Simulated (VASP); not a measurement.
# KLiCl2 (R-3m) in VASP: notebook

KLiCl2 is run at these levels: PBE; tasks: single point, relaxation of cell and atoms.

Program: VASP 6.6.1. These are calculated values, not measurements. Logs are shortened: lines on timing, memory, paths and dates and some standing lists are left out, and cuts for length are marked.

## 1. The cell of the first run

The structure is trigonal, space group R-3m (No. 166). The conventional cell has a = 4.031 Å, b = 4.031 Å, c = 20.578 Å, α = 90.00°, β = 90.00°, γ = 120.00°. K (site symmetry -3m) has 6 Cl at 3.09 Å and 6 K at 4.03 Å and 6 Li at 4.14 Å within 4.2 Å. Within 3.6 Å of Li (site symmetry -3m) lie 6 Cl at 2.71 Å. Within 3.7 Å of Cl (site symmetry 3m) lie 3 Li at 2.71 Å and 3 K at 3.09 Å and 3 Cl at 3.64 Å.

## 2. Single point, PBE

Contents of INCAR:

```
SYSTEM = KLiCl2
PREC = Accurate ; ENCUT = 520
EDIFF = 1E-7 ; ISMEAR = 0
SIGMA = 0.03 ; LREAL = .FALSE.
LASPH = .TRUE. ; NELM = 80
ALGO = Normal ; ISIF = 2
LWAVE = .FALSE. ; LCHARG = .FALSE.
GGA = PE ; NBANDS = 21
```

Contents of KPOINTS:

```
Automatic mesh
0
G
  6 6 6
  0 0 0
```

Contents of POSCAR:

```
KLiCl2
1.0
    2.0153916405      1.1635869062      6.8592740048
   -2.0153916405      1.1635869062      6.8592740048
    0.0000000000     -2.3271738123      6.8592740048
K Li Cl
1 1 2
Direct
    0.0000000000      0.0000000000      0.0000000000
    0.5000000000      0.5000000000      0.5000000000
    0.7654062144      0.7654062144      0.7654062144
    0.2345937856      0.2345937856      0.2345937856
```

Potentials or basis: VASP PAW PBE potentials, release 64 (K_sv, Li_sv, Cl).

Command:

```console
cat potpaw_PBE.64/K_sv/POTCAR potpaw_PBE.64/Li_sv/POTCAR potpaw_PBE.64/Cl/POTCAR > POTCAR
mpirun -np 1 vasp_std > vasp.out
```

OUTCAR:

```text
SYSTEM = KLiCl2
   PREC = Accurate
   ENCUT = 520
   EDIFF = 1E-7
   ISMEAR = 0
   LREAL = .FALSE.
   LASPH = .TRUE.
   NELM = 80
   ISIF = 2
   GGA = PE

 ion  position               nearest neighbor table
   1  0.000  0.000  0.000-   3 3.09   4 3.09   3 3.09   3 3.09   4 3.09   4 3.09
   2  0.500  0.500  0.500-
   3  0.765  0.765  0.765-   1 3.09   1 3.09   1 3.09
   4  0.235  0.235  0.235-   1 3.09   1 3.09   1 3.09

  LATTYP: Found a trigonal (rhomboedric) cell.
 ALAT       =     7.2432988221
 COS(alpha) =     0.8451625192

  Lattice vectors:

 A1 = (   2.0153916405,   1.1635869062,   6.8592740048)
 A2 = (  -2.0153916405,   1.1635869062,   6.8592740048)
 A3 = (   0.0000000000,  -2.3271738123,   6.8592740048)

Analysis of symmetry for initial positions (statically):
=====================================================================
 Subroutine PRICEL returns:
 Original cell was already a primitive cell.

 Routine SETGRP: Setting up the symmetry group for a
 trigonal (rhombohedral) supercell.

 Subroutine GETGRP returns: Found 12 space group operations
 (whereof 12 operations were pure point group operations)
 out of a pool of 12 trial point group operations.

The static configuration has the point symmetry D_3d.

Analysis of symmetry for dynamics (positions and initial velocities):
=====================================================================
 Subroutine PRICEL returns:
 Original cell was already a primitive cell.

 Routine SETGRP: Setting up the symmetry group for a
 trigonal (rhombohedral) supercell.

 Subroutine GETGRP returns: Found 12 space group operations
 (whereof 12 operations were pure point group operations)
 out of a pool of 12 trial point group operations.

The dynamic configuration has the point symmetry D_3d.

 Subroutine INISYM returns: Found 12 space group operations
 (whereof 12 operations are pure point group operations),
 and found     1 'primitive' translations

----------------------------------------------------------------------------------------

                                     Primitive cell

  volume of cell :      96.5134

  direct lattice vectors                    reciprocal lattice vectors
     2.015391640  1.163586906  6.859274005     0.248090738  0.143235255  0.048596008
    -2.015391640  1.163586906  6.859274005    -0.248090738  0.143235255  0.048596008
     0.000000000 -2.327173812  6.859274005     0.000000000 -0.286470509  0.048596008

  length of vectors
     7.243298822  7.243298822  7.243298822     0.290563116  0.290563116  0.290563116

  position of ions in fractional coordinates (direct lattice)
     0.000000000  0.000000000  0.000000000
     0.500000000  0.500000000  0.500000000
     0.765406214  0.765406214  0.765406214
     0.234593786  0.234593786  0.234593786

  ion indices of the primitive-cell ions
   primitive index   ion index
                 1           1
                 2           2
                 3           3
                 4           4

----------------------------------------------------------------------------------------

 KPOINTS: Automatic mesh

Automatic generation of k-mesh.
 Grid dimensions read from file:
 generate k-points for:    6    6    6

 Generating k-lattice:

  Cartesian coordinates                     Fractional coordinates (reciprocal lattice)
     0.041348456  0.023872542  0.008099335     0.166666667 -0.000000000 -0.000000000
    -0.041348456  0.023872542  0.008099335    -0.000000000  0.166666667 -0.000000000
     0.000000000 -0.047745085  0.008099335    -0.000000000 -0.000000000  0.166666667

  Length of vectors
     0.048427186  0.048427186  0.048427186

  Shift w.r.t. Gamma in fractional coordinates (k-lattice)
     0.000000000  0.000000000  0.000000000

 Subroutine IBZKPT returns following result:
 ===========================================

 Found     32 irreducible k-points:

 Following reciprocal coordinates:
            Coordinates               Weight
  0.000000  0.000000  0.000000      1.000000
  0.166667  0.000000  0.000000      6.000000
  0.333333 -0.000000  0.000000      6.000000
  0.500000  0.000000  0.000000      3.000000
  0.166667  0.166667  0.000000      6.000000
  0.333333  0.166667  0.000000     12.000000
[... 16 lines left out ...]
  0.500000  0.500000  0.166667      6.000000
 -0.333333  0.500000  0.166667     12.000000
 [... further k-points ...]
   k-points           NKPTS =     32   k-points in BZ     NKDIM =     32   number of bands    NBANDS=     21
   number of dos      NEDOS =    301   number of ions     NIONS =      4
   total plane-waves  NPLWV = 157464
   dimension x,y,z NGX =    54 NGY =   54 NGZ =   54
   dimension x,y,z NGXF=   108 NGYF=  108 NGZF=  108
   ions per type =               1   1   2
   NGX,Y,Z   is equivalent  to a cutoff of  12.39, 12.39, 12.39 a.u.
   NGXF,Y,Z  is equivalent  to a cutoff of  24.79, 24.79, 24.79 a.u.
 SYSTEM =  KLiCl2
   PREC   = accura    normal or accurate (medium, high low for compatibility)
   ISTART =      0    job   : 0-new  1-cont  2-samecut
   ICHARG =      2    charge: 1-file 2-atom 10-const
   ISPIN  =      1    spin polarized calculation?
   LNONCOLLINEAR =      F non collinear calculations
   LSORBIT =      F    spin-orbit coupling
   LASPH  =      T    aspherical Exc in radial PAW
   ENCUT  =  520.0 eV  38.22 Ry    6.18 a.u.  13.47 13.47 13.47*2*pi/ulx,y,z
   NELM   =     80;   NELMIN=  2; NELMDL= -5     # of ELM steps
   EDIFF  = 0.1E-06   stopping-criterion for ELM
   LREAL  =      F    real-space projection
   EDIFFG = 0.1E-05   stopping-criterion for IOM
   NSW    =      0    number of steps for IOM
   IBRION =     -1    ionic relax: 0-MD 1-quasi-New 2-CG
   NFREE  =      0    steps in history (QN), initial steepest desc. (CG)
   ISIF   =      2    stress and relaxation
   ISYM   =      2    0-nonsym 1-usesym 2-fastsym
   POTIM  = 0.5000    time-step for ionic-motion
   TEBEG  =    0.0;   TEEND  =   0.0 temperature during run
   PSTRESS=    0.0 pullay stress
   NELECT =      26.0000    total number of electrons
   NUPDOWN=      -1.0000    fix difference up-down
   EMIN   =  10.00;   EMAX   =-10.00  energy-range for DOS
   EFERMI =   0.00;   METHOD = LEGACY
   ISMEAR =     0;   SIGMA  =   0.03  broadening in eV -4-tet -1-fermi 0-gaus
   EFERMI_NEDOS =   21; number of points for ismear=-14 and -15
   IALGO  =     38    algorithm
   IMIX   =      4    mixing-type and parameters
     AMIX     =   0.40;   BMIX     =  1.00
     AMIX_MAG =   1.60;   BMIX_MAG =  1.00
  volume/ion in A,a.u.               =      24.13       162.83
  Fermi-wavevector in a.u.,A,eV,Ry     =   1.057313  1.998031 15.210087  1.117910
  Thomas-Fermi vector in A             =   2.192581
   LORBIT       =      0    0 simple, 1 ext, 2 COOP (PROOUT), +10 PAW based schemes
   GGA     = PE    functional components
   LHFCALC =     F    Hartree Fock is set to
   AEXX    =    0.0000 exact exchange contribution
   IVDW    =     0    specifies the selected vdW correction
   LEPSILON=     F    determine dielectric tensor
   LRPA    =     F    only Hartree local field effects (RPA)
 non-spin polarized calculation
 Gauss-broadening in eV      SIGMA  =   0.03
  energy-cutoff  :      520.00
  volume of cell :       96.51
 maximum number of plane-waves:      2623
 NGX is ok and might be reduce to    54
   NGX = 27   NGY = 27   NGZ = 27

 number of electron      26.0000007 magnetization

 Free energy of the ion-electron system (eV)
  ---------------------------------------------------
  ext. energy  EPLUGINS =         0.00000000
  ---------------------------------------------------
  free energy    TOTEN  =       -13.92409493 eV

  energy without entropy =      -13.92409493  energy(sigma->0) =      -13.92409493

 E-fermi :  -0.7293     XC(G=0):  -7.9901

 val. band max:       -0.9009878184   @ k =   0.0000   0.0000   0.0000
 cond. band min:       4.2880788965   @ k =   0.0000   0.0000   0.0000
 fundamental gap:      5.1890667149
 Fermi energy:        -0.7293173717

 k-point     1 :       0.0000    0.0000    0.0000
  band No.  band energies     occupation
      1     -44.6623      2.00000
      2     -28.4080      2.00000
      3     -13.5288      2.00000
      4     -13.4470      2.00000
      5     -11.8479      2.00000
      6     -11.8479      2.00000
[... 13 lines left out ...]
     20       8.9107      0.00000
     21       9.2277      0.00000

 k-point     2 :       0.1667    0.0000    0.0000
  band No.  band energies     occupation
      1     -44.6622      2.00000
      2     -28.4024      2.00000
      3     -13.5089      2.00000
      4     -13.3802      2.00000
      5     -11.8709      2.00000
      6     -11.8629      2.00000
[... 13 lines left out ...]
     20       9.1392      0.00000
     21       9.4771      0.00000

 k-point     3 :       0.3333   -0.0000    0.0000
  band No.  band energies     occupation
      1     -44.6620      2.00000
      2     -28.3912      2.00000
      3     -13.4248      2.00000
      4     -13.2901      2.00000
      5     -11.9157      2.00000
      6     -11.8928      2.00000
[... 13 lines left out ...]
     20       9.6226      0.00000
     21       9.7736      0.00000

 k-point     4 :       0.5000    0.0000    0.0000
  band No.  band energies     occupation
      1     -44.6618      2.00000
      2     -28.3856      2.00000
      3     -13.3579      2.00000
      4     -13.2700      2.00000
      5     -11.9454      2.00000
      6     -11.9077      2.00000
[... 13 lines left out ...]
     20       9.3124      0.00000
     21       9.7647      0.00000

 k-point     5 :       0.1667    0.1667    0.0000
  band No.  band energies     occupation
      1     -44.6622      2.00000
      2     -28.4024      2.00000
      3     -13.5332      2.00000
      4     -13.3528      2.00000
      5     -11.8701      2.00000
      6     -11.8629      2.00000
[... 13 lines left out ...]
     20       8.7581      0.00000
     21       9.2608      0.00000

 k-point     6 :       0.3333    0.1667    0.0000
  band No.  band energies     occupation
      1     -44.6620      2.00000
      2     -28.3940      2.00000
      3     -13.4688      2.00000
      4     -13.2874      2.00000
      5     -11.8973      2.00000
      6     -11.8864      2.00000
[... 13 lines left out ...]
     20       9.3679      0.00000
     21       9.5020      0.00000

 k-point     7 :       0.5000    0.1667    0.0000
  band No.  band energies     occupation
      1     -44.6618      2.00000
      2     -28.3856      2.00000
      3     -13.3402      2.00000
      4     -13.2877      2.00000
      5     -11.9276      2.00000
      6     -11.9026      2.00000
[... 13 lines left out ...]
     20       9.5049      0.00000
     21       9.5981      0.00000
[... 291 lines left out ...]
      1     -44.6620      2.00000
      2     -28.3940      2.00000
      3     -13.4773      2.00000
      4     -13.2817      2.00000
      5     -11.8974      2.00000
      6     -11.8746      2.00000
[... 13 lines left out ...]
     20       9.4362      0.00000
     21       9.5462      0.00000

 k-point    21 :      -0.3333    0.3333    0.1667
  band No.  band energies     occupation
      1     -44.6618      2.00000
      2     -28.3856      2.00000
      3     -13.3427      2.00000
      4     -13.2873      2.00000
      5     -11.9302      2.00000
      6     -11.8978      2.00000
[... 13 lines left out ...]
     20       9.5909      0.00000
     21       9.8452      0.00000

 k-point    22 :      -0.1667    0.3333    0.1667
  band No.  band energies     occupation
      1     -44.6618      2.00000
      2     -28.3856      2.00000
      3     -13.4081      2.00000
      4     -13.2090      2.00000
      5     -11.9354      2.00000
      6     -11.9052      2.00000
[... 13 lines left out ...]
     20       9.5487      0.00000
     21       9.9355      0.00000

 k-point    23 :       0.5000    0.5000    0.1667
  band No.  band energies     occupation
      1     -44.6620      2.00000
      2     -28.3912      2.00000
      3     -13.4730      2.00000
      4     -13.2383      2.00000
      5     -11.9063      2.00000
      6     -11.8930      2.00000
[... 13 lines left out ...]
     20       9.4343      0.00000
     21       9.5145      0.00000

 k-point    24 :      -0.3333    0.5000    0.1667
  band No.  band energies     occupation
      1     -44.6618      2.00000
      2     -28.3856      2.00000
      3     -13.3861      2.00000
      4     -13.2395      2.00000
      5     -11.9344      2.00000
      6     -11.8976      2.00000
[... 13 lines left out ...]
     20       9.3693      0.00000
     21      10.1184      0.00000

 [... further k-points ...]

------------------------ aborting loop because EDIFF is reached ----------------------------------------

  FORCE on cell =-STRESS in cart. coord.  units (eV):
  Direction    XX          YY          ZZ          XY          YZ          ZX
  --------------------------------------------------------------------------------------
  -------------------------------------------------------------------------------------
  Total       -0.0202571     -0.0202571     -0.0021072      0.0000000     -0.0000000      0.0000000
  in kB       -0.3362799     -0.3362799     -0.0349804      0.0000000     -0.0000000      0.0000000
  external PRESSURE =      -0.2358467 kB  Pullay stress =       0.0000000 kB

 VOLUME and BASIS-vectors are now :
 -----------------------------------------------------------------------------
  energy-cutoff  :      520.00
  volume of cell :       96.51
      direct lattice vectors                 reciprocal lattice vectors
     2.015391640  1.163586906  6.859274005     0.248090738  0.143235255  0.048596008
    -2.015391640  1.163586906  6.859274005    -0.248090738  0.143235255  0.048596008
     0.000000000 -2.327173812  6.859274005     0.000000000 -0.286470509  0.048596008

 POSITION                                       TOTAL-FORCE (eV/Angst)
 -----------------------------------------------------------------------------------
      0.00000      0.00000      0.00000        -0.000000     -0.000000      0.000000
      0.00000      0.00000     10.28891         0.000000      0.000000      0.000000
      0.00000      0.00000     15.75039        -0.000000      0.000000      0.002963
      0.00000      0.00000      4.82743        -0.000000     -0.000000     -0.002963
 -----------------------------------------------------------------------------------
    total drift:                               -0.000000     -0.000000     -0.000000

  FREE ENERGIE OF THE ION-ELECTRON SYSTEM (eV)
  ---------------------------------------------------
  free  energy   TOTEN  =       -13.9240949272 eV

  energy  without entropy=      -13.9240949272  energy(sigma->0) =      -13.92409493
```

Run time: 3.3 min. Hardware: 1 thread of Intel Xeon Platinum 8259CL at 2.50GHz (Skylake/Cascade Lake), shared host; peak memory 0.42 GiB.

Results:

```
Free energy            : -13.9241 eV
Band gap on the k mesh : 5.19 eV
```

Forces on the atoms (eV/Å):
```
K    0.000  0.000  0.000
Li   0.000  0.000  0.000
Cl   0.000  0.000  0.003
Cl   0.000  0.000 -0.003
```

Caveat: the cutoff is under 1.25 times the usual one of these potentials, so pressure, stress and relaxed cells hold a basis-set (Pulay) error.

## 3. Relaxation of cell and atoms, PBE

This run uses another cell than the first one, of 24.89 Å³/atom.

Contents of INCAR:

```
PREC = Accurate
ENCUT = 600
EDIFF = 1E-6
ISMEAR = 0
SIGMA = 0.03
LREAL = F
LASPH = T
NELM = 100
ALGO = Normal
ISIF = 3
LWAVE = F
LCHARG = F
GGA = PE
IBRION = 2
NSW = 80
EDIFFG = -0.02
```

Contents of KPOINTS:

```
Automatic mesh
0
Gamma
  6 6 6
```

Contents of POSCAR:

```
KLiCl2
1.0
    2.0622332981      1.1906309498      6.7569463217
   -2.0622332981      1.1906309498      6.7569463217
    0.0000000000     -2.3812618996      6.7569463217
K Li Cl
1 1 2
Direct
    0.0000000000      0.0000000000      0.0000000000
    0.5000000000      0.5000000000      0.5000000000
    0.7459299300      0.7459299300      0.7459299300
    0.2540700700      0.2540700700      0.2540700700
```

Potentials or basis: VASP PAW PBE potentials, release 64 (K_sv, Li_sv, Cl).

Command:

```console
cat potpaw_PBE.64/K_sv/POTCAR potpaw_PBE.64/Li_sv/POTCAR potpaw_PBE.64/Cl/POTCAR > POTCAR
mpirun -np 1 vasp_std > vasp.out
```

Run time: 24 min. Hardware: 1 thread of Intel Xeon Platinum 8259CL at 2.50GHz (Skylake/Cascade Lake), shared host; peak memory 0.59 GiB.

The run converged. Its results:

```yaml
Free_energy: -13.9246 eV
Relaxed_volume: 24.12 Å³/atom
Relaxed_cell: a = 7.252 Å, b = 7.252 Å, c = 7.252 Å, α = 32.25°, β = 32.25°, γ = 32.25°
Space_group_after_relaxing_to_0.1_Å: R-3m (No. 166)
Energy_gained_by_relaxing: 144.9 meV/atom
Ionic_steps: 12
Pressure_after_relaxing: 0.0 GPa
Largest_force_after_relaxing: 0.011 eV/Å
Band_gap_on_the_k_mesh: 5.18 eV
```

Forces in eV/Å, atoms in the order of the input:
```
K    0.000  0.000  0.000
Li   0.000  0.000  0.000
Cl   0.000  0.000 -0.011
Cl   0.000  0.000  0.011
```

Step by step:
| step | energy change (eV) | largest force (eV/Å) | pressure (GPa) | volume (Å³) |
| --- | --- | --- | --- | --- |
| 1 | 0.0000 | 1.4483 | 2.16 | 99.54 |
| 2 | -0.2104 | 1.0295 | 0.27 | 104.46 |
| 3 | -0.3381 | 0.5125 | -1.71 | 112.65 |
| 4 | -0.4357 | 0.4285 | -1.37 | 108.05 |
| 5 | -0.5682 | 0.0054 | 0.49 | 95.03 |
| 6 | -0.5692 | 0.0655 | 0.22 | 96.28 |
| 7 | -0.5693 | 0.0508 | 0.29 | 95.96 |
| 8 | -0.5763 | 0.0122 | 0.06 | 96.58 |
| 9 | -0.5779 | 0.0618 | -0.12 | 97.06 |
| 10 | -0.5793 | 0.0391 | -0.02 | 96.55 |
| 11 | -0.5795 | 0.0228 | 0.06 | 96.20 |
| 12 | -0.5797 | 0.0107 | 0.00 | 96.49 |

Final structure:
```
CELL_PARAMETERS angstrom
2.01375 1.16264 6.86878
-2.01375 1.16264 6.86878
0.00000 -2.32528 6.86878
ATOMIC_POSITIONS crystal
K 0.00000 0.00000 0.00000
Li 0.50000 0.50000 0.50000
Cl 0.76556 0.76556 0.76556
Cl 0.23444 0.23444 0.23444
```

Levels at points of the mesh, in eV from the valence-band top:
```
           k point  band 9  band 10  band 11  band 12  band 13  band 14  band 15  band 16  band 17
(0.00, 0.00, 0.00)   -0.32    -0.32    -0.03    -0.03     0.00     5.18     6.92     7.76     8.98
(0.50, 0.00, 0.00)   -1.57    -0.80    -0.76    -0.32    -0.16     6.82     8.11     8.20     9.28
(0.50, 0.50, 0.00)   -1.56    -0.68    -0.51    -0.37    -0.26     6.60     7.22     7.97    10.25
(0.50, 0.50, 0.50)   -0.63    -0.21    -0.21    -0.14    -0.14     6.18     6.85     7.02     8.96
```

Caveat: the cutoff is under 1.25 times the usual one of these potentials, so pressure, stress and relaxed cells hold a basis-set (Pulay) error.
